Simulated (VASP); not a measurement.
OSZICAR of a VASP run on PbI₂ (space group P-3m1):

OSZICAR:
```
       N       E                     dE             d eps       ncg     rms          rms(c)
DAV:   1     0.186275546185E+03    0.18628E+03   -0.88109E+03  1032   0.869E+02
DAV:   2     0.599862846758E+01   -0.18028E+03   -0.17698E+03  1282   0.279E+02
DAV:   3    -0.905273609443E+01   -0.15051E+02   -0.14979E+02  1246   0.854E+01
DAV:   4    -0.947591804457E+01   -0.42318E+00   -0.42302E+00  1372   0.196E+01
DAV:   5    -0.948049785010E+01   -0.45798E-02   -0.45794E-02  1276   0.164E+00    0.303E+00
DAV:   6    -0.922515180270E+01    0.25535E+00   -0.65750E-01  1218   0.521E+00    0.198E+00
DAV:   7    -0.921129284371E+01    0.13859E-01   -0.20044E-01  1148   0.220E+00    0.974E-01
DAV:   8    -0.921262244883E+01   -0.13296E-02   -0.26271E-02  1066   0.144E+00    0.209E-01
DAV:   9    -0.921233361278E+01    0.28884E-03   -0.56024E-03  1076   0.523E-01    0.930E-02
DAV:  10    -0.921241375895E+01   -0.80146E-04   -0.55092E-04  1092   0.181E-01    0.290E-02
DAV:  11    -0.921243255194E+01   -0.18793E-04   -0.61216E-05  1116   0.448E-02    0.162E-02
DAV:  12    -0.921243212085E+01    0.43109E-06   -0.11515E-05  1200   0.197E-02    0.551E-03
DAV:  13    -0.921243229328E+01   -0.17242E-06   -0.84736E-07   724   0.512E-03
   1 F= -.92124323E+01 E0= -.92124323E+01  d E =-.448240E-10
```

Q: Which electronic solver shows in the log?

A: It is blocked Davidson (ALGO = Normal, or the opening steps of other solvers). The INCAR had ALGO = Normal.

Q: Can the final energy be trusted as converged?

A: Self-consistency was reached. It stopped with EDIFF = 1E-6, NELM = 100 (PBEsol GGA, plane waves, VASP's PBE PAW potentials (set 64)).

The structure comes from a computed database's PbI2 entry; how it stands against other phases isn't given here. The cell was not relaxed at this level. The run is one of a series of settings (KPOINTS 7×7×4 Γ-centred mesh against the base run), some of them coarse on purpose.
